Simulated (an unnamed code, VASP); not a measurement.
## NaCaF3: VASP beside the unnamed code

Aim: how closely do two programs agree when they are given the same cell, functional and k mesh? The cell is generated by rule, not measured, and may not be a known phase. The cell is taken from a series of runs on this material, whose earlier steps may have relaxed, scaled, displaced or heated it; both programs get it as it stands.

Main program and level: unnamed code; plane waves, with VASP 6.6.1 beside it; PBE with D3(BJ).

The structure was built from a prototype and need not be the compound's stable phase.

## Step 1: Set-up

Symmetry: Pm-3m, No. 221, cubic system. Conventional cell: a = 4.398 Å, b = 4.398 Å, c = 4.398 Å, α = 90.00°, β = 90.00°, γ = 90.00°. Na has 12 F at 3.11 Å nearest. Ca has 6 F at 2.20 Å nearest. Nearest to F lie 2 Ca at 2.20 Å. Farther neighbours and most contacts between anions are not listed.

## Step 2: unnamed code: zone-centre phonons, PBE with D3(BJ)

The unnamed code runs on its default PAW (the set named soft_2) files.

Second derivatives magnify differences that forces hide, and they need a tight electronic threshold.

The input, input.yaml:

```yaml
crystal:
  lattice:
    - [4.3977833632, 0.0, 0.0]
    - [0.0, 4.3977833632, 0.0]
    - [0.0, 0.0, 4.3977833632]
  atoms:
    - { symbol: Na, position: [0.0, 0.0, 0.0] }
    - { symbol: Ca, position: [0.5, 0.5, 0.5] }
    - { symbol: F, position: [0.0, 0.5, 0.5] }
    - { symbol: F, position: [0.5, 0.0, 0.5] }
    - { symbol: F, position: [0.5, 0.5, 0.0] }
kpoints:
  mp_grid: { grid: [6, 6, 6] }
hamiltonian:
  xc: pbe
  dispersion: d3bj
scf:
  occupations: { method: fixed }
output:
  eigenvalues: true
phonons:
  method: dfpt
  dielectric: true
  rigid_motions: translations
  raman: true
```

The run is started by

```
$ dft run input.yaml --threads 4 --pin off --max-ram 7168MiB --backend cpu --events-out ev --progress --plain --runs-dir out
```

Numbers of over 12 decimals in the logs are rounded to 6 here.

Log:

```text
Engine: dft, aarch64-unknown-linux-gnu
Pseudopotentials: kind: paw
Pseudopotential: Na, paw, valence charge 9, recommended cutoff 420 eV (normal), Na.paw
Pseudopotential: Ca, paw, valence charge 10, recommended cutoff 420 eV (normal), Ca.paw
Pseudopotential: F, paw, valence charge 7, recommended cutoff 420 eV (normal), F.paw
Functional definition: PBE
  parameter kappa = 0.804
  parameter beta = 0.066725
  exchange = pbe_x(kappa = kappa, mu = beta*pi^2/3)
  correlation = pbe_c(beta = beta)
Crystal: 5 atoms, lattice volume = 85.055 Å³
Basis set: ecut = 420 eV, 1743 PW (Γ), exchange–correlation on 60×60×60 points (8 copies of the dense FFT grid, shifted against one another)
Bands: 25, of which v1, the nominal top of the filled ones, is band 20 counted from 1 (19 counted from 0)
Symmetry: 48 space group operations
k-points: 80 of 216 (irreducible under 2 space group operations, time reversal used)
Non-local potential: Na, projectors of the file, l = 0: 3, l = 1: 2, l = 2: 1
Non-local potential: Ca, projectors of the file, l = 0: 3, l = 1: 2, l = 2: 2
Non-local potential: F, projectors of the file, l = 0: 2, l = 1: 2, l = 2: 1
PAW form: soft (Blöchl's): semilocal exchange-correlation on the pseudo side does not see the compensation charge
PAW one-centre angular grid: Na, 110 points (default); XC on 64 Gauss nodes
PAW one-centre angular grid: Ca, 110 points (default); XC on 64 Gauss nodes
PAW one-centre angular grid: F, 110 points (default); XC on 64 Gauss nodes
Initial density: superposition of atomic densities (neutral atoms: chi_scale 0, normalization atom), corrected by the library's trained network
Initial wavefunctions: pseudopotential atomic-orbital guess
Functional: x = pbe(κ = 0.804, μ = 0.219515), c = pbe(β = 0.066725)
SCF iter   1: F=—  HF=-5736.962900 eV  |F-HF|=—  |Δ(HF+E_count)|=         —  Δρ=6.22e-4  dr2=2.10e-4  ethr=1.77e-3  ⟨swp⟩=4.9  Hψ=8786  notcnv=0  defer=184
preconditioner: auto → Resta (q_TF=auto, 2.406 Å⁻¹)  ε∞=2.6  [insulator: Δε(μ)=5.061 eV  Ē_g=19.089 eV  n_scr=18 (ndim 8)  ℏωp=24.2 eV  f_vac=0.245  ε∞_Penn≈2.6]
SCF iter   2: F=—  HF=-5736.963161 eV  |F-HF|=—  |Δ(HF+E_count)|=   2.60e-4  Δρ=3.22e-4  dr2=7.10e-5  ethr=5.25e-7  ⟨swp⟩=2.5  Hψ=4456  notcnv=0  defer=238
SCF iter   3: F=—  HF=-5736.963330 eV  |F-HF|=—  |Δ(HF+E_count)|=   1.69e-4  Δρ=2.23e-4  dr2=3.33e-5  ethr=1.77e-7  ⟨swp⟩=2.0  Hψ=3520  notcnv=0  defer=225
SCF iter   4: F=—  HF=-5736.963341 eV  |F-HF|=—  |Δ(HF+E_count)|=   1.11e-5  Δρ=4.14e-5  dr2=1.96e-6  ethr=8.33e-8  ⟨swp⟩=2.0  Hψ=2679  notcnv=0  defer=138
SCF iter   5: F=—  HF=-5736.963345 eV  |F-HF|=—  |Δ(HF+E_count)|=   3.62e-6  Δρ=1.34e-5  dr2=1.27e-7  ethr=4.91e-9  ⟨swp⟩=2.1  Hψ=2733  notcnv=0  defer=81
SCF iter   6: F=—  HF=-5736.963345 eV  |F-HF|=—  |Δ(HF+E_count)|=   3.34e-7  Δρ=2.75e-6  dr2=1.05e-8  ethr=3.17e-10  ⟨swp⟩=2.1  Hψ=2644  notcnv=0  defer=82
SCF iter   7: F=—  HF=-5736.963345 eV  |F-HF|=—  |Δ(HF+E_count)|=   8.10e-9  Δρ=5.00e-7  dr2=2.07e-10  ethr=2.63e-11  ⟨swp⟩=2.6  Hψ=3423  notcnv=0  defer=82
SCF iter   8: F=-5736.963345 eV  HF=-5736.963345 eV  |F-HF|=2.73e-12  |Δ(HF+E_count)|=  3.44e-10  Δρ=1.04e-7  dr2=6.08e-12  ethr=1.00e-12  ⟨swp⟩=11.3  Hψ=12912  notcnv=0
SCF 1 converged in 8 iterations: F = -5736.963345 eV  dr2 = 6.08e-12
  greatest PAW one-centre occupation: 0.999 electrons in one spin orbital (limit 2), on the Na atom at site 0 (counted from 0), in its partial waves of l = 0
DFPT response loops at Γ: preconditioner auto → none (the input reference at scf.mixing.eps_inf says where Resta's filter doesn't serve); β = 0.50; Broyden in place of MSR1
── the response to a field inside a basis, on 6×6×6 k-points: an SCF that follows is theirs, and a resumed run solves both again ──
Bands: 21, of which v1, the nominal top of the filled ones, is band 20 counted from 1 (19 counted from 0)
k-points: 10 of 216
Initial density: handed on by an earlier stage of this run
Initial wavefunctions: pseudopotential atomic-orbital guess (no wavefunctions were taken with the density)
Eigensolver: Dense (10 Hₖ)
SCF iter   1: F=—  HF=-5736.957005 eV  |F-HF|=—  |Δ(HF+E_count)|=         —  Δρ=4.93e-4  dr2=4.21e-5  ethr=1.00e-1
preconditioner: auto → Resta (q_TF=auto, 2.406 Å⁻¹)  ε∞=3.0  [insulator: Δε(μ)=5.351 eV  Ē_g=16.980 eV  n_scr=18 (ndim 8)  ℏωp=24.2 eV  f_vac=0.248  ε∞_Penn≈3.0]
SCF iter   2: F=—  HF=-5736.956998 eV  |F-HF|=—  |Δ(HF+E_count)|=   7.80e-6  Δρ=1.71e-4  dr2=1.16e-5  ethr=1.05e-7
SCF iter   3: F=—  HF=-5736.956997 eV  |F-HF|=—  |Δ(HF+E_count)|=   2.02e-7  Δρ=9.10e-5  dr2=1.53e-6  ethr=2.91e-8
SCF iter   4: F=—  HF=-5736.956998 eV  |F-HF|=—  |Δ(HF+E_count)|=   2.01e-7  Δρ=3.17e-6  dr2=5.72e-9  ethr=3.81e-9
SCF iter   5: F=—  HF=-5736.956998 eV  |F-HF|=—  |Δ(HF+E_count)|=   3.20e-9  Δρ=1.10e-6  dr2=1.05e-9  ethr=1.43e-11
SCF iter   6: F=-5736.956998 eV  HF=-5736.956998 eV  |F-HF|=1.55e-11  |Δ(HF+E_count)|=  4.03e-10  Δρ=2.12e-7  dr2=5.03e-11  ethr=2.62e-12
SCF 1 converged in 6 iterations: F = -5736.956998 eV  dr2 = 5.03e-11
DFPT response loops at Γ: mixed as the last ones told, above
DFPT response loops at Γ: mixed as the last ones told, above
DFPT response loops at Γ: mixed as the last ones told, above
SCF converged after 8 iterations
Free energy (F): -5736.963345 eV
Harris-Foulkes:  -5736.963345 eV  (|F-HF|=2.73e-12)
Internal energy: -5736.963345 eV  (E = F + TS)
E sigma→0 (E₀):  -5736.963345 eV
Fermi energy:    0.415841 eV
--- Per-component energies (eV) ---
  E_band       = -506.116179
  E_kinetic    = 1022.220221
  E_local      = -4004.976808  (includes V_loc(G=0)·N_el)
  E_nonlocal   = 398.549848
  E_hartree    = 1456.337904
  E_xc         = -418.493072
  E_vxc        = -531.754181  (∫ρ·V_xc dr)
  E_paw        = -1723.245064  (= ΣΔE_a)
  E_vpaw       = -302.837096  (= ΣTr[D̂ρ^β])
  E_aug_tail   = 0.005964  (compensation charges beyond the density's cutoff)
  E_ewald      = -2466.737043
  E_disp       = -0.625295  (pairwise vdW)
  E_smearing   = -0.000000  (= −TS)
  E_closure    = -0.000000  (closes the sum)
  Σ components = -5736.963345   (vs F -5736.963345, Δ=0.00e0)
--- Band table (eV; the first three rows and the last of 80) ---
  k-point 0: bands = [... 16 lower, 0.0104, 0.2549, 0.2549, 0.2549, 5.4838, 9.8434, 9.8434, 9.8434, ... 1 higher]
  k-point 1: bands = [... 16 lower, -0.0185, -0.0162, 0.2359, 0.2359, 5.8187, 9.8764, 9.9494, 9.9494, ... 1 higher]
  k-point 2: bands = [... 16 lower, -0.1566, -0.0698, 0.2123, 0.2123, 6.6790, 9.5100, 9.9447, 10.1485, ... 1 higher]
  k-point 79: bands = [... 16 lower, -0.9526, 0.4158, 0.4158, 0.4158, 8.8297, 10.3561, 10.3561, 10.3561, ... 1 higher]
--- Phonons (Γ-DFPT): 4 representative perturbations + reference, on 80 of 216 k-points (Σ response iterations 15) ---
  k mesh reduced under 2 symmetry operations, with k and −k counted as one. Each operation leaves every solved perturbation unchanged. A smaller set is not considered because the run solves the response to a homogeneous field
  ASR residual: 3.756e-3 → 0.000e0 eV/Å²; symmetrization residual: 5.301e-6 eV/Å²
  pairwise dispersion correction: d3bj (s6 = 1.0, s8 = 0.7875, a1 = 0.4289, a2_bohr = 4.4407), with the weights of each atom's references fixed at the reference crystal's, and the forces and stress that the weights' published response gives there kept as a pressure on the atom's counted neighbours (hamiltonian.dispersion)
  ASR residual per site (eV/Å²): 1.36e-3 1.89e-3 3.76e-3 3.76e-3 3.76e-3
  Γ frequencies (cm⁻¹): -124.58 -124.58 -124.58 -67.91 -67.91 -67.91 0.00 0.00 0.00 182.66 182.66 182.66 448.30 448.30 448.30
  ε∞ (high-frequency dielectric tensor):
        1.955781    -0.000000     0.000000
       -0.000000     1.955781    -0.000000
        0.000000     0.000000     1.955781
  softest optical mode at Γ: -124.58 cm⁻¹; the repairs (sum rule, projections) moved no ω² at Γ by more than (7.41 cm⁻¹)²
  Born effective charges Z* (e; rows j = field, columns β = displacement):
    site 0:
         1.17069   -0.00000    0.00000
        -0.00000    1.17069    0.00000
         0.00000   -0.00000    1.17069
    site 1:
         2.27367    0.00000   -0.00000
         0.00000    2.27367    0.00000
         0.00000    0.00000    2.27367
    site 2:
        -1.70772    0.00000    0.00000
        -0.00000   -0.86832    0.00000
         0.00000    0.00000   -0.86832
    site 3:
        -0.86832    0.00000    0.00000
        -0.00000   -1.70772   -0.00000
         0.00000    0.00000   -0.86832
    site 4:
        -0.86832   -0.00000    0.00000
         0.00000   -0.86832   -0.00000
         0.00000    0.00000   -1.70772
  Z* charge neutrality: 1.547e-5 e pre-enforcement
  k-mesh period / interband length: 26.4 Å / 0.99 Å = 26.75 at k = (0.0000, 0.0000, 0.0000), direct gap 5.229 eV — 14 or more, which is no proof of convergence
  Raman tensors (in the event stream and the table raman_tensors.tsv): an entry may err by 4.1e-4 Å², one of the second-order susceptibility by 2.6e-20 pm/V (basis, points and sum rule); their sum over the sites missed zero by 5.876e-21 Å² ahead of its enforcement
  optical modes at Γ without the LO–TO term, one row a degenerate level:
      ω (cm⁻¹)  modes    IR ((D/Å)²/amu)  static Raman (Å⁴/amu)  depolarisation
       -124.58      3             9.9042                 0.0000               —
        -67.91      3             0.0000                 0.0000               —
        182.66      3             2.1092                 0.0000               —
        448.30      3            17.1581                 0.0000               —
  optical modes at Γ + LO–TO along q̂ = [1.0000, 0.0000, 0.0000]:
      ω (cm⁻¹)  modes    IR ((D/Å)²/amu)  static Raman (Å⁴/amu)  depolarisation
       -124.58      2             6.6028                 0.0000               —
        -67.91      3             0.0000                 0.0000               —
         93.32      1             0.8772                 0.0000               —
        182.66      2             1.4061                 0.0000               —
        212.25      1             0.9679                 0.0000               —
        448.30      2            11.4388                 0.0000               —
        538.27      1             7.8787                 0.0000               —
  optical modes at Γ + LO–TO along q̂ = [0.0000, 1.0000, 0.0000]:
      ω (cm⁻¹)  modes    IR ((D/Å)²/amu)  static Raman (Å⁴/amu)  depolarisation
       -124.58      2             6.6028                 0.0000               —
        -67.91      3             0.0000                 0.0000               —
         93.32      1             0.8772                 0.0000               —
        182.66      2             1.4061                 0.0000               —
        212.25      1             0.9679                 0.0000               —
        448.30      2            11.4388                 0.0000               —
        538.27      1             7.8787                 0.0000               —
  optical modes at Γ + LO–TO along q̂ = [0.0000, 0.0000, 1.0000]:
      ω (cm⁻¹)  modes    IR ((D/Å)²/amu)  static Raman (Å⁴/amu)  depolarisation
       -124.58      2             6.6028                 0.0000               —
        -67.91      3             0.0000                 0.0000               —
         93.32      1             0.8772                 0.0000               —
        182.66      2             1.4061                 0.0000               —
        212.25      1             0.9679                 0.0000               —
        448.30      2            11.4388                 0.0000               —
        538.27      1             7.8787                 0.0000               —
```

Run time: 3.8 min. Hardware: 4 threads of Arm Neoverse N1, shared host.

(Continued in part 2 of 2.)

[Lines on the potential files, build, host, timing and source positions are cut from VASP's logs without a mark.]

[Logs are printed without paths, hosts, clocks, repeated set-up lines and the standing remarks that a program may print on its own settings, such as how far it seeks lower states.]

[Hosts, paths, dates, database ids (printed as entryN), source tags and the programs' standing remarks are cut or masked in the printed files.]

[VASP runs that did not converge can be left out without a line of their own.]
